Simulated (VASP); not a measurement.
# Si2Os2Rh (P1) in VASP: notebook, part 2 of 3

VASP 6.6.1.

## (3) Single point, PBE

INCAR

```
PREC = Accurate
ENCUT = 520
EDIFF = 1E-7
ISMEAR = 1
SIGMA = 0.15
LREAL = F
LASPH = T
NELM = 100
ALGO = Normal
ISIF = 2
LWAVE = F
LCHARG = F
GGA = PE
NBANDS = 28
```

KPOINTS

```
Automatic mesh
0
Gamma
  4 4 3
```

POSCAR

```
Si2Os2Rh
1.0
    0.0074160000      3.8712050000      0.0226760000
    3.9122100000      0.0074160000     -0.0274820000
    1.9924560000      1.9123760000     -4.6505420000
Rh Si Os
1 2 2
Direct
    0.9751986852      0.9912409739      0.0350542627
    0.2988810549      0.3508027507      0.2610996021
    0.6187345705      0.6487146641      0.7853109269
    0.6970440937      0.2257074661      0.5416850938
    0.2046155326      0.7505405522      0.4838286605
```

Potentials or basis: VASP PAW PBE potentials, release 64 (Rh_pv, Si, Os).

Launch:

```console
$ cat potpaw_PBE.64/Rh_pv/POTCAR potpaw_PBE.64/Si/POTCAR potpaw_PBE.64/Os/POTCAR > POTCAR
$ mpirun -np 1 vasp_std > vasp.out
```

OUTCAR:

```text
PREC = Accurate
   ENCUT = 520
   EDIFF = 1E-7
   ISMEAR = 1
   LREAL = F
   LASPH = T
   NELM = 100
   ISIF = 2
   GGA = PE

 ion  position               nearest neighbor table
   1  0.975  0.991  0.035-   5 2.71   2 2.72   2 2.84   3 2.86   4 2.96   3 2.97   5 2.99   3 3.00
                             4 3.05   4 3.05   2 3.06   4 3.07   3 3.12   5 3.17   2 3.18   5 3.29
   2  0.299  0.351  0.261-   5 2.16   4 2.23   3 2.25   5 2.27   4 2.45   1 2.72   1 2.84   1 3.06
                             1 3.18
   3  0.619  0.649  0.785-   4 2.10   5 2.21   2 2.25   4 2.43   5 2.59   1 2.86   1 2.97   1 3.00
                             1 3.12
   4  0.697  0.226  0.542-   3 2.10   2 2.23   3 2.43   2 2.45   5 2.70   5 2.72   5 2.80   5 2.84
                             1 2.96   1 3.05   1 3.05   1 3.07
   5  0.205  0.751  0.484-   2 2.16   3 2.21   2 2.27   3 2.59   4 2.70   1 2.71   4 2.72   4 2.80
                             4 2.84   1 2.99   1 3.17   1 3.29

  LATTYP: Found a triclinic cell.
 ALAT       =     5.4002746773
 B/A-ratio  =     0.7168669646
 C/A-ratio  =     0.7244656591
 COS(alpha) =     0.0037699672
 COS(beta)  =     0.3515028974
 COS(gamma) =     0.3698167108

  Lattice vectors:

 A1 = (  -1.9271700000,  -1.9662450000,  -4.6457360000)
 A2 = (  -0.0074160000,  -3.8712050000,  -0.0226760000)
 A3 = (  -3.9122100000,  -0.0074160000,   0.0274820000)

Analysis of symmetry for initial positions (statically):
=====================================================================
 Subroutine PRICEL returns:
 Original cell was already a primitive cell.

 Routine SETGRP: Setting up the symmetry group for a
 triclinic supercell.

 Subroutine GETGRP returns: Found  1 space group operations
 (whereof  1 operations were pure point group operations)
 out of a pool of  2 trial point group operations.

The static configuration has the point symmetry C_1 .

Analysis of symmetry for dynamics (positions and initial velocities):
=====================================================================
 Subroutine PRICEL returns:
 Original cell was already a primitive cell.

 Routine SETGRP: Setting up the symmetry group for a
 triclinic supercell.

 Subroutine GETGRP returns: Found  1 space group operations
 (whereof  1 operations were pure point group operations)
 out of a pool of  2 trial point group operations.

The dynamic configuration has the point symmetry C_1 .

 Subroutine INISYM returns: Found  1 space group operations
 (whereof  1 operations are pure point group operations),
 and found     1 'primitive' translations

----------------------------------------------------------------------------------------

                                     Primitive cell

  volume of cell :      70.3898

  direct lattice vectors                    reciprocal lattice vectors
     0.007416000  3.871205000  0.022676000     0.000256678  0.257695643  0.106078470
     3.912210000  0.007416000 -0.027482000     0.256380484 -0.001131831  0.109377003
     1.992456000  1.912376000 -4.650542000    -0.001513808  0.001263210 -0.215157817

  length of vectors
     3.871278516  3.912313554  5.408752515     0.278674994  0.278739237  0.215166850

  position of ions in fractional coordinates (direct lattice)
     0.975198685  0.991240974  0.035054263
     0.298881055  0.350802751  0.261099602
     0.618734571  0.648714664  0.785310927
     0.697044094  0.225707466  0.541685094
[... 34 lines left out ...]
 Found     26 irreducible k-points:

 Following reciprocal coordinates:
            Coordinates               Weight
  0.000000  0.000000  0.000000      1.000000
  0.250000 -0.000000  0.000000      2.000000
  0.500000 -0.000000  0.000000      1.000000
  0.000000  0.250000  0.000000      2.000000
  0.250000  0.250000  0.000000      2.000000
  0.500000  0.250000  0.000000      2.000000
[... 16 lines left out ...]
  0.000000 -0.250000  0.333333      2.000000
  0.250000 -0.250000  0.333333      2.000000
 [... further k-points ...]
   k-points           NKPTS =     26   k-points in BZ     NKDIM =     26   number of bands    NBANDS=     28
   number of dos      NEDOS =    301   number of ions     NIONS =      5
   total plane-waves  NPLWV =  36000
   dimension x,y,z NGX =    30 NGY =   30 NGZ =   40
   dimension x,y,z NGXF=    60 NGYF=   60 NGZF=   80
   ions per type =               1   2   2
   NGX,Y,Z   is equivalent  to a cutoff of  12.88, 12.75, 12.29 a.u.
   NGXF,Y,Z  is equivalent  to a cutoff of  25.77, 25.50, 24.59 a.u.
 SYSTEM =  unknown system
   PREC   = accura    normal or accurate (medium, high low for compatibility)
   ISTART =      0    job   : 0-new  1-cont  2-samecut
   ICHARG =      2    charge: 1-file 2-atom 10-const
   ISPIN  =      1    spin polarized calculation?
   LNONCOLLINEAR =      F non collinear calculations
   LSORBIT =      F    spin-orbit coupling
   LASPH  =      T    aspherical Exc in radial PAW
   ENCUT  =  520.0 eV  38.22 Ry    6.18 a.u.   7.20  7.27 10.06*2*pi/ulx,y,z
   NELM   =    100;   NELMIN=  2; NELMDL= -5     # of ELM steps
   EDIFF  = 0.1E-06   stopping-criterion for ELM
   LREAL  =      F    real-space projection
   EDIFFG = 0.1E-05   stopping-criterion for IOM
   NSW    =      0    number of steps for IOM
   IBRION =     -1    ionic relax: 0-MD 1-quasi-New 2-CG
   NFREE  =      0    steps in history (QN), initial steepest desc. (CG)
   ISIF   =      2    stress and relaxation
   ISYM   =      2    0-nonsym 1-usesym 2-fastsym
   POTIM  = 0.5000    time-step for ionic-motion
   TEBEG  =    0.0;   TEEND  =   0.0 temperature during run
   PSTRESS=    0.0 pullay stress
   NELECT =      39.0000    total number of electrons
   NUPDOWN=      -1.0000    fix difference up-down
   EMIN   =  10.00;   EMAX   =-10.00  energy-range for DOS
   EFERMI =   0.00;   METHOD = LEGACY
   ISMEAR =     1;   SIGMA  =   0.15  broadening in eV -4-tet -1-fermi 0-gaus
   EFERMI_NEDOS =   21; number of points for ismear=-14 and -15
   IALGO  =     38    algorithm
   IMIX   =      4    mixing-type and parameters
     AMIX     =   0.40;   BMIX     =  1.00
     AMIX_MAG =   1.60;   BMIX_MAG =  1.00
  volume/ion in A,a.u.               =      14.08        95.00
  Fermi-wavevector in a.u.,A,eV,Ry     =   1.344600  2.540926 24.598648  1.807950
  Thomas-Fermi vector in A             =   2.472581
   LORBIT       =      0    0 simple, 1 ext, 2 COOP (PROOUT), +10 PAW based schemes
   GGA     = PE    functional components
   LHFCALC =     F    Hartree Fock is set to
   AEXX    =    0.0000 exact exchange contribution
   IVDW    =     0    specifies the selected vdW correction
   LEPSILON=     F    determine dielectric tensor
   LRPA    =     F    only Hartree local field effects (RPA)
 non-spin polarized calculation
 Methfessel and Paxton  Order N= 1 SIGMA  =   0.15
  energy-cutoff  :      520.00
  volume of cell :       70.39
 maximum number of plane-waves:      1904
 NGX is ok and might be reduce to    30
   NGX = 15   NGY = 15   NGZ = 21

 number of electron      39.0000003 magnetization

 Free energy of the ion-electron system (eV)
  ---------------------------------------------------
  ext. energy  EPLUGINS =         0.00000000
  ---------------------------------------------------
  free energy    TOTEN  =       -38.44082000 eV

  energy without entropy =      -38.43781565  energy(sigma->0) =      -38.43981855

 E-fermi :   9.3132     XC(G=0): -12.7233

 val. band max:        9.2800001177   @ k =   0.2500   0.2500   0.3333
 cond. band min:       9.3282094585   @ k =   0.2500   0.2500   0.0000
 fundamental gap:      0.0482093408
 Fermi energy:         9.3132475565

 k-point     1 :       0.0000    0.0000    0.0000
  band No.  band energies     occupation
      1     -36.6994      2.00000
      2     -36.5164      2.00000
      3     -36.4446      2.00000
      4      -2.6208      2.00000
      5       0.9929      2.00000
      6       2.3324      2.00000
[... 733 lines left out ...]
     27      16.4991      0.00000
     28      16.9378      0.00000

 [... further k-points ...]
[... 5 lines left out ...]
  --------------------------------------------------------------------------------------
  -------------------------------------------------------------------------------------
  Total       17.5927938     10.6217840     11.5144205     -1.0272993      5.6610608      6.8720820
  in kB      400.4384491    241.7677813    262.0855303    -23.3828778    128.8542601    156.4189237
  external PRESSURE =     301.4305869 kB  Pullay stress =       0.0000000 kB

 VOLUME and BASIS-vectors are now :
 -----------------------------------------------------------------------------
  energy-cutoff  :      520.00
  volume of cell :       70.39
      direct lattice vectors                 reciprocal lattice vectors
     0.007416000  3.871205000  0.022676000     0.000256678  0.257695643  0.106078470
     3.912210000  0.007416000 -0.027482000     0.256380484 -0.001131831  0.109377003
     1.992456000  1.912376000 -4.650542000    -0.001513808  0.001263210 -0.215157817

 POSITION                                       TOTAL-FORCE (eV/Angst)
 -----------------------------------------------------------------------------------
      3.95502      3.84958     -0.16815         0.265500     -0.451630      0.543819
      1.89486      1.65895     -1.21712         1.415046      1.543939      3.296876
      4.10719      3.90187     -3.65592        -3.921804     -1.809656     -3.400404
      1.96747      3.73598     -2.50953         4.109225     -3.045586      1.139414
      3.90180      1.72294     -2.26605        -1.867966      3.762933     -1.579705
 -----------------------------------------------------------------------------------
    total drift:                                0.000217      0.000030      0.000011

  FREE ENERGIE OF THE ION-ELECTRON SYSTEM (eV)
  ---------------------------------------------------
  free  energy   TOTEN  =       -38.4408200036 eV

  energy  without entropy=      -38.4378156514  energy(sigma->0) =      -38.43981855
```

Run time: 52 s. Hardware: 1 thread of Intel Xeon Platinum 8488C (Sapphire Rapids), shared host; peak memory 0.2 GiB.

Results:

| Property | Result |
| --- | --- |
| Free energy | -38.4408 eV |
| Pressure | 30.1 GPa |
| Largest force | 5.497 eV/Å |
| Band gap on the k mesh | none (metal or under the smearing width) |

Forces on the atoms (eV/Å):
```
Rh   0.266 -0.452  0.544
Si   1.415  1.544  3.297
Si  -3.922 -1.810 -3.400
Os   4.109 -3.046  1.139
Os  -1.868  3.763 -1.580
```

Caveat: the k mesh is coarse (spacing up to 0.45 Å⁻¹), so the values aren't converged; the pressure on the cell as given is tens of GPa; forces of over 1 eV/Å show positions far from the minimum, so gaps and moduli don't describe the material at rest. The run has no spin-orbit coupling, so splittings on Os are missing.

(Part 2 of 3 ends here.)
